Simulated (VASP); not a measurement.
Data:

```
ZrS2
1.0
    1.83000    -3.16965     0.00000
    1.83000     3.16965     0.00000
    0.00000     0.00000     5.82000
Zr S
1 2
Cartesian
  0.12000   0.05000   0.00000
  1.83000   1.05655   1.45500
  1.83000  -1.05655   4.36500
```

Method: PBE GGA, VASP's PBE PAW potentials (set 64) (plane waves; VASP). Numerical set-up: 400 eV cut-off, 6×6×4 Γ-centred mesh, Gaussian smearing of 0.050 eV, potentials Zr_sv S.

Q: The ions are relaxed. Give the cell that the relaxation ends in.

A: 
```
ZrS2
1.0
    1.83000    -3.16965     0.00000
    1.83000     3.16965     0.00000
    0.00000     0.00000     5.82000
Zr S
1 2
Direct
  0.00826   0.01348   0.99998
  0.34173   0.68055   0.24928
  0.67491   0.34665   0.75075
```
Space group P-3m1 (164), at a tolerance of 0.03 Å.

Q: How much energy does the relaxation gain?

A: The energy (σ→0) changes by -9.0 meV/atom, in 8 ionic steps.

The compound is ZrS2 in the 1T layered structure. In the starting cell atoms are displaced from their ideal sites. This run relaxes the ions in a fixed cell.
